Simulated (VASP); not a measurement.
# TePd in VASP: settings compared

TePd is run at these levels: PBEsol+D4, PBE; tasks: single point.

All numbers are computed with VASP 6.6.1; they aren't measurements. Logs are shortened: lines on timing, memory, paths and dates and some standing lists are left out, and cuts for length are marked.

**1. The cell of the first run**

It takes space group Pm-3m (No. 221, cubic). The conventional cell has a = 3.369 Å, b = 3.369 Å, c = 3.369 Å, α = 90.00°, β = 90.00°, γ = 90.00°. Within 3.8 Å of Pd (site symmetry m-3m) lie 8 Te at 2.92 Å and 6 Pd at 3.37 Å. Te (site symmetry m-3m) has 8 Pd at 2.92 Å and 6 Te at 3.37 Å within 3.8 Å.

**2. Single point, PBEsol+D4**

INCAR reads:

```
PREC = Accurate
ENCUT = 500
EDIFF = 1E-6
ISMEAR = -1
SIGMA = 0.05
LREAL = F
LASPH = T
NELM = 120
ALGO = Normal
ISIF = 2
LWAVE = F
LCHARG = F
GGA = PS
IVDW = 13
NBANDS = 15
GGA_COMPAT = F
```

KPOINTS reads:

```
Automatic mesh
0
Gamma
  7 7 7
```

POSCAR reads:

```
TePd
1.0
    3.3685441692      0.0000000000      0.0000000000
    0.0000000000      3.3685441692      0.0000000000
    0.0000000000      0.0000000000      3.3685441692
Pd Te
1 1
Direct
    0.0000000000      0.0000000000      0.0000000000
    0.5000000000      0.5000000000      0.5000000000
```

Potentials or basis: VASP PAW PBE potentials, release 64 (Pd, Te).

On the command line:

```bash
cat potpaw_PBE.64/Pd/POTCAR potpaw_PBE.64/Te/POTCAR > POTCAR
mpirun -np 1 vasp_std > vasp.out
```

OUTCAR:

```text
PREC = Accurate
   ENCUT = 500
   EDIFF = 1E-6
   ISMEAR = -1
   LREAL = F
   LASPH = T
   NELM = 120
   ISIF = 2
   GGA = PS
   IVDW = 13

 ion  position               nearest neighbor table
   1  0.000  0.000  0.000-   2 2.92   2 2.92   2 2.92   2 2.92   2 2.92   2 2.92   2 2.92   2 2.92

   2  0.500  0.500  0.500-   1 2.92   1 2.92   1 2.92   1 2.92   1 2.92   1 2.92   1 2.92   1 2.92

  LATTYP: Found a simple cubic cell.
 ALAT       =     3.3685441692

  Lattice vectors:

 A1 = (   3.3685441692,   0.0000000000,   0.0000000000)
 A2 = (   0.0000000000,   3.3685441692,   0.0000000000)
 A3 = (   0.0000000000,   0.0000000000,   3.3685441692)

Analysis of symmetry for initial positions (statically):
=====================================================================
 Subroutine PRICEL returns:
 Original cell was already a primitive cell.

 Routine SETGRP: Setting up the symmetry group for a
 simple cubic supercell.

 Subroutine GETGRP returns: Found 48 space group operations
 (whereof 48 operations were pure point group operations)
 out of a pool of 48 trial point group operations.

The static configuration has the point symmetry O_h .

Analysis of symmetry for dynamics (positions and initial velocities):
=====================================================================
 Subroutine PRICEL returns:
 Original cell was already a primitive cell.

 Routine SETGRP: Setting up the symmetry group for a
 simple cubic supercell.

 Subroutine GETGRP returns: Found 48 space group operations
 (whereof 48 operations were pure point group operations)
 out of a pool of 48 trial point group operations.

The dynamic configuration has the point symmetry O_h .

 Subroutine INISYM returns: Found 48 space group operations
 (whereof 48 operations are pure point group operations),
 and found     1 'primitive' translations

----------------------------------------------------------------------------------------

                                     Primitive cell

  volume of cell :      38.2232

  direct lattice vectors                    reciprocal lattice vectors
     3.368544169  0.000000000  0.000000000     0.296864150  0.000000000  0.000000000
     0.000000000  3.368544169  0.000000000     0.000000000  0.296864150  0.000000000
     0.000000000  0.000000000  3.368544169     0.000000000  0.000000000  0.296864150

  length of vectors
     3.368544169  3.368544169  3.368544169     0.296864150  0.296864150  0.296864150

  position of ions in fractional coordinates (direct lattice)
     0.000000000  0.000000000  0.000000000
     0.500000000  0.500000000  0.500000000

  ion indices of the primitive-cell ions
   primitive index   ion index
                 1           1
                 2           2

----------------------------------------------------------------------------------------

 KPOINTS: Automatic mesh

Automatic generation of k-mesh.
 Grid dimensions read from file:
 generate k-points for:    7    7    7

 Generating k-lattice:

  Cartesian coordinates                     Fractional coordinates (reciprocal lattice)
     0.042409164  0.000000000  0.000000000     0.142857143  0.000000000  0.000000000
     0.000000000  0.042409164  0.000000000     0.000000000  0.142857143  0.000000000
     0.000000000  0.000000000  0.042409164     0.000000000  0.000000000  0.142857143

  Length of vectors
     0.042409164  0.042409164  0.042409164

  Shift w.r.t. Gamma in fractional coordinates (k-lattice)
     0.000000000  0.000000000  0.000000000

 Subroutine IBZKPT returns following result:
 ===========================================

 Found     20 irreducible k-points:

 Following reciprocal coordinates:
            Coordinates               Weight
  0.000000  0.000000  0.000000      1.000000
  0.142857  0.000000  0.000000      6.000000
  0.285714  0.000000  0.000000      6.000000
  0.428571  0.000000  0.000000      6.000000
  0.142857  0.142857  0.000000     12.000000
  0.285714  0.142857  0.000000     24.000000
[... 12 lines left out ...]
  0.428571  0.428571  0.285714     24.000000
  0.428571  0.428571  0.428571      8.000000
   k-points           NKPTS =     20   k-points in BZ     NKDIM =     20   number of bands    NBANDS=     15
   number of dos      NEDOS =    301   number of ions     NIONS =      2
   total plane-waves  NPLWV =  21952
   dimension x,y,z NGX =    28 NGY =   28 NGZ =   28
   dimension x,y,z NGXF=    56 NGYF=   56 NGZF=   56
   ions per type =               1   1
   NGX,Y,Z   is equivalent  to a cutoff of  13.82, 13.82, 13.82 a.u.
   NGXF,Y,Z  is equivalent  to a cutoff of  27.64, 27.64, 27.64 a.u.
 SYSTEM =  unknown system
   PREC   = accura    normal or accurate (medium, high low for compatibility)
   ISTART =      0    job   : 0-new  1-cont  2-samecut
   ICHARG =      2    charge: 1-file 2-atom 10-const
   ISPIN  =      1    spin polarized calculation?
   LNONCOLLINEAR =      F non collinear calculations
   LSORBIT =      F    spin-orbit coupling
   LASPH  =      T    aspherical Exc in radial PAW
   ENCUT  =  500.0 eV  36.75 Ry    6.06 a.u.   6.14  6.14  6.14*2*pi/ulx,y,z
   NELM   =    120;   NELMIN=  2; NELMDL= -5     # of ELM steps
   EDIFF  = 0.1E-05   stopping-criterion for ELM
   LREAL  =      F    real-space projection
[... 7 lines left out ...]
   TEBEG  =    0.0;   TEEND  =   0.0 temperature during run
   PSTRESS=    0.0 pullay stress
   NELECT =      16.0000    total number of electrons
   NUPDOWN=      -1.0000    fix difference up-down
   EMIN   =  10.00;   EMAX   =-10.00  energy-range for DOS
   EFERMI =   0.00;   METHOD = LEGACY
   ISMEAR =    -1;   SIGMA  =   0.05  broadening in eV -4-tet -1-fermi 0-gaus
   EFERMI_NEDOS =   21; number of points for ismear=-14 and -15
   IALGO  =     38    algorithm
   IMIX   =      4    mixing-type and parameters
     AMIX     =   0.40;   BMIX     =  1.00
     AMIX_MAG =   1.60;   BMIX_MAG =  1.00
  volume/ion in A,a.u.               =      19.11       128.97
  Fermi-wavevector in a.u.,A,eV,Ry     =   1.224633  2.314221 20.405006  1.499726
  Thomas-Fermi vector in A             =   2.359700
   LORBIT       =      0    0 simple, 1 ext, 2 COOP (PROOUT), +10 PAW based schemes
   GGA     = PS    functional components
   LHFCALC =     F    Hartree Fock is set to
   AEXX    =    0.0000 exact exchange contribution
   IVDW    =    13    specifies the selected vdW correction
   LEPSILON=     F    determine dielectric tensor
   LRPA    =     F    only Hartree local field effects (RPA)
 non-spin polarized calculation
  energy-cutoff  :      500.00
  volume of cell :       38.22
 maximum number of plane-waves:       979
 NGX is ok and might be reduce to    28
   NGX = 13   NGY = 13   NGZ = 13

 number of electron      15.9999999 magnetization

 Free energy of the ion-electron system (eV)
  ---------------------------------------------------
  ext. energy  EPLUGINS =         0.00000000
  ---------------------------------------------------
  free energy    TOTEN  =        -9.76098995 eV

  energy without entropy =       -9.75448215  energy(sigma->0) =       -9.75773605

 E-fermi :  11.0027     XC(G=0): -11.9488

 val. band max:       10.9861073258   @ k =   0.1429   0.1429   0.0000
 cond. band min:      11.1441304607   @ k =   0.2857   0.1429   0.1429
 fundamental gap:      0.1580231350
 Fermi energy:        11.0026713122

 k-point     1 :       0.0000    0.0000    0.0000
  band No.  band energies     occupation
      1      -3.6934      2.00000
      2       6.6051      2.00000
      3       6.6051      2.00000
      4       8.1381      2.00000
      5       8.1381      2.00000
      6       8.1381      2.00000
      7       9.8032      2.00000
      8       9.8032      2.00000
      9       9.8032      2.00000
     10      13.3898      0.00000
     11      17.2808      0.00000
     12      17.2808      0.00000
     13      24.8332      0.00000
     14      24.8332      0.00000
     15      24.8332      0.00000

 k-point     2 :       0.1429    0.0000    0.0000
  band No.  band energies     occupation
      1      -3.4626      2.00000
      2       6.2342      2.00000
      3       6.6602      2.00000
      4       7.6921      2.00000
      5       7.6921      2.00000
      6       8.1459      2.00000
      7       8.7370      2.00000
      8      10.5052      1.99990
      9      10.5052      1.99990
     10      14.4014      0.00000
     11      17.1035      0.00000
     12      18.4649      0.00000
     13      22.7978      0.00000
     14      22.7978      0.00000
     15      23.6559      0.00000

 k-point     3 :       0.2857    0.0000    0.0000
  band No.  band energies     occupation
      1      -2.8329      2.00000
      2       4.5662      2.00000
      3       6.7892      2.00000
      4       7.1065      2.00000
      5       7.1065      2.00000
      6       8.1635      2.00000
      7       8.5194      2.00000
      8      11.8227      0.00000
      9      11.8227      0.00000
     10      15.2493      0.00000
     11      16.6903      0.00000
     12      20.1833      0.00000
     13      20.1833      0.00000
     14      20.3731      0.00000
     15      22.3931      0.00000
[... 271 lines left out ...]
 k-point    19 :       0.4286    0.4286    0.2857
  band No.  band energies     occupation
      1      -0.2929      2.00000
      2       4.5846      2.00000
      3       4.5929      2.00000
      4       6.3454      2.00000
      5       7.8479      2.00000
      6       8.5230      2.00000
      7       8.6876      2.00000
      8       9.5184      2.00000
      9      11.4266      0.00042
     10      12.3603      0.00000
     11      15.0149      0.00000
     12      15.3828      0.00000
     13      18.5803      0.00000
     14      24.4553      0.00000
     15      27.3092      0.00000

 k-point    20 :       0.4286    0.4286    0.4286
  band No.  band energies     occupation
      1       0.4192      2.00000
      2       4.3873      2.00000
      3       4.3873      2.00000
      4       4.9280      2.00000
      5       8.6454      2.00000
      6       8.6454      2.00000
      7       9.7468      2.00000
      8      10.9373      1.57392
      9      10.9373      1.57392
     10      13.1356      0.00000
     11      13.1356      0.00000
     12      13.1458      0.00000
     13      16.3349      0.00000
     14      27.9794      0.00000
     15      27.9794      0.00000

------------------------ aborting loop because EDIFF is reached ----------------------------------------

  DFT-D4 for vdW energy calculation

  Edisp (eV):   -0.68503

  FORCE on cell =-STRESS in cart. coord.  units (eV):
  Direction    XX          YY          ZZ          XY          YZ          ZX
  --------------------------------------------------------------------------------------
  -------------------------------------------------------------------------------------
  Total      -0.40206    -0.40206    -0.40206     0.00000     0.00000    -0.00000
  in kB     -16.85288   -16.85288   -16.85288     0.00000     0.00000    -0.00000
  external pressure =      -16.85 kB  Pullay stress =        0.00 kB

 VOLUME and BASIS-vectors are now :
 -----------------------------------------------------------------------------
  energy-cutoff  :      500.00
  volume of cell :       38.22
      direct lattice vectors                 reciprocal lattice vectors
     3.368544169  0.000000000  0.000000000     0.296864150  0.000000000  0.000000000
     0.000000000  3.368544169  0.000000000     0.000000000  0.296864150  0.000000000
     0.000000000  0.000000000  3.368544169     0.000000000  0.000000000  0.296864150

 POSITION                                       TOTAL-FORCE (eV/Angst)
 -----------------------------------------------------------------------------------
      0.00000      0.00000      0.00000         0.000000      0.000000      0.000000
      1.68427      1.68427      1.68427         0.000000      0.000000      0.000000
 -----------------------------------------------------------------------------------
    total drift:                               -0.000000      0.000000     -0.000000

  FREE ENERGIE OF THE ION-ELECTRON SYSTEM (eV)
  ---------------------------------------------------
  free  energy   TOTEN  =       -10.4460215922 eV

  energy  without entropy=      -10.4395137939  energy(sigma->0) =      -10.44276769
```

It took 13 s on 1 thread of Intel Xeon (Emerald Rapids), shared host; peak memory 0.16 GiB.

Results:

```
Free energy                : -10.4460 eV
Pressure                   : -1.7 GPa
Band gap on the k mesh     : zero (bands 8 and 9 overlap by 3.26 eV)
Dispersion energy per atom : -0.343 eV
```

Caveat: the PAW data sets were made with another functional, which shifts forces and pressure a little; spin-orbit coupling is left out, which moves the levels of the heavy elements.

**3. Single point, PBE**

This run uses another cell than the first one, of 24.90 Å³/atom.

INCAR reads:

```
SYSTEM = TePd
PREC = Accurate
ENCUT = 500
EDIFF = 1E-6
ISMEAR = -1
SIGMA = 0.05
LREAL = .FALSE.
LASPH = .TRUE.
NELM = 120
ALGO = Normal
ISIF = 2
LWAVE = .FALSE.
LCHARG = .FALSE.
GGA = PE
NBANDS = 15
GGA_COMPAT = .FALSE.
```

KPOINTS reads:

```
Automatic mesh
0
G
  7 7 7
  0 0 0
```

POSCAR reads:

```
TePd
1.0
    3.6788761407      0.0000000000      0.0000000000
    0.0000000000      3.6788761407      0.0000000000
    0.0000000000      0.0000000000      3.6788761407
Pd Te
1 1
Direct
    0.0000000000      0.0000000000      0.0000000000
    0.5000000000      0.5000000000      0.5000000000
```

Potentials or basis: VASP PAW PBE potentials, release 64 (Pd, Te).

On the command line:

```bash
cat potpaw_PBE.64/Pd/POTCAR potpaw_PBE.64/Te/POTCAR > POTCAR
mpirun -np 1 vasp_std > vasp.out
```

It took 16 s on 1 thread of Intel Xeon 8481C, shared host; peak memory 0.16 GiB.

Results (log left out):

| Property | Result |
| --- | --- |
| Free energy | -8.1789 eV |
| Pressure | -11.9 GPa |
| Band gap on the k mesh | zero (bands 8 and 9 overlap by 2.08 eV) |

Levels at points of the mesh, in eV from the Fermi level:
```
           k point  band 4  band 5  band 6  band 7  band 8  band 9  band 10  band 11  band 12  band 13
(0.00, 0.00, 0.00)   -1.90   -1.90   -1.90   -0.81   -0.81   -0.81     1.14     6.21     6.21    11.94
```

Caveat: the cell stands under tension; spin-orbit coupling is left out, which moves the levels of the heavy elements.

**4. Single point, PBE**

This run uses another cell than the first one, of 25.37 Å³/atom.

INCAR reads:

```
ALGO = Normal
EDIFF = 1E-6
ENCUT = 500
GGA = PE
GGA_COMPAT = False
ISIF = 2
ISMEAR = -1
LASPH = True
LCHARG = True
LELF = True
LREAL = False
LVHAR = True
LWAVE = False
NBANDS = 15
NELM = 120
PREC = Accurate
SIGMA = 0.05
```

KPOINTS reads:

```
k-points
0
Gamma
  7 7 7
```

POSCAR reads:

```
TePd
1.0
    3.7023091046      0.0000000000      0.0000000000
    0.0000000000      3.7023091046      0.0000000000
    0.0000000000      0.0000000000      3.7023091046
Pd Te
1 1
Direct
    0.0000000000      0.0000000000      0.0000000000
    0.5000000000      0.5000000000      0.5000000000
```

On the command line:

```bash
cat potpaw_PBE.64/Pd/POTCAR potpaw_PBE.64/Te/POTCAR > POTCAR
mpirun -np 1 vasp_std > vasp.out
```

Wall time 13 s (1 thread of Intel Xeon (Emerald Rapids), shared host); peak memory 0.16 GiB.

Results (log left out):

| Property | Result |
| --- | --- |
| Free energy | -8.1063 eV |
| Pressure | -12.4 GPa |
| Band gap on the k mesh | zero (bands 8 and 9 overlap by 2.02 eV) |

Levels at points of the mesh, in eV from the Fermi level:
| k point | band 6 | band 7 | band 8 | band 9 | band 10 | band 11 |
| --- | --- | --- | --- | --- | --- | --- |
| (0.00, 0.00, 0.00) | -1.84 | -0.78 | -0.78 | -0.78 | 1.08 | 6.21 |

Caveat: the cell stands under tension; spin-orbit coupling is left out, which moves the levels of the heavy elements.

**5. Single point, PBE (atoms moved at random)**

INCAR reads:

```
  PREC = Accurate
  ENCUT = 500
  EDIFF = 1E-6
  ISMEAR = -1
  SIGMA = 0.05
  LREAL = F
  LASPH = T
  NELM = 120
  ALGO = Normal
  ISIF = 2
  LWAVE = F
  LCHARG = T
  GGA = PE
  LELF = T
  LVHAR = T
  NBANDS = 15
  GGA_COMPAT = F
```

KPOINTS reads:

```
regular mesh
0
Gamma
  7 7 7
```

POSCAR reads:

```
TePd
1.0
    3.6310931200      0.0000000000      0.0000000000
    0.0000000000      3.6310931200      0.0000000000
    0.0000000000      0.0000000000      3.6310931200
Pd Te
1 1
Direct
    0.0090640000      0.0019310000     -0.0025780000
    0.4885840000      0.5015950000      0.5002560000
```

On the command line:

```bash
cat potpaw_PBE.64/Pd/POTCAR potpaw_PBE.64/Te/POTCAR > POTCAR
mpirun -np 1 vasp_std > vasp.out
```

Run time: 82 s. Hardware: 1 thread of Intel Xeon (Emerald Rapids), shared host; peak memory 0.26 GiB.

The run converged. Its results:

```
Free energy            : -8.3161 eV
Pressure               : -10.5 GPa
Largest force          : 0.072 eV/Å
Band gap on the k mesh : zero (bands 8 and 9 overlap by 2.20 eV)
```

Forces in eV/Å, atoms in the order of the input:
```
Pd   0.071  0.001 -0.009
Te  -0.071 -0.001  0.009
```

Levels at points of the mesh, in eV from the Fermi level:
```
           k point  band 4  band 5  band 6  band 7  band 8  band 9  band 10  band 11  band 12  band 13
(0.00, 0.00, 0.00)   -2.05   -2.04   -2.04   -0.85   -0.85   -0.84     1.28     6.18     6.21    12.25
```

Caveat: the cell differs from its parent crystal (atoms moved at random); the cell stands under tension; spin-orbit coupling is left out, which moves the levels of the heavy elements.

**6. Overview**

| level | cell | gap on the mesh (eV) | pressure (GPa) |
| --- | --- | --- | --- |
| PBEsol+D4 | a = 3.369 Å, 2 atoms, atomic positions A | none | -1.7 |
| PBE | a = 3.679 Å, 2 atoms, atomic positions A | none | -11.9 |
| PBE | a = 3.702 Å, 2 atoms, atomic positions A | none | -12.4 |
| PBE | a = 3.631 Å, 2 atoms, atomic positions B | none | -10.5 |

Alike in all rows: task single point; potentials or basis VASP PAW PBE potentials, release 64 (Pd, Te); no spin polarisation; k mesh 7 × 7 × 7; cutoff (eV) 500; smearing fermi-dirac 0.05 eV.

Caveats: spin-orbit coupling is left out, which moves the levels of the heavy elements; the cell stands under tension (at least some runs); the PAW data sets were made with another functional, which shifts forces and pressure a little (at least some runs).

Absolute energies hang on the potentials; compare differences alone.

The gap in the log of VASP goes by the Fermi energy; the results here count the filled bands.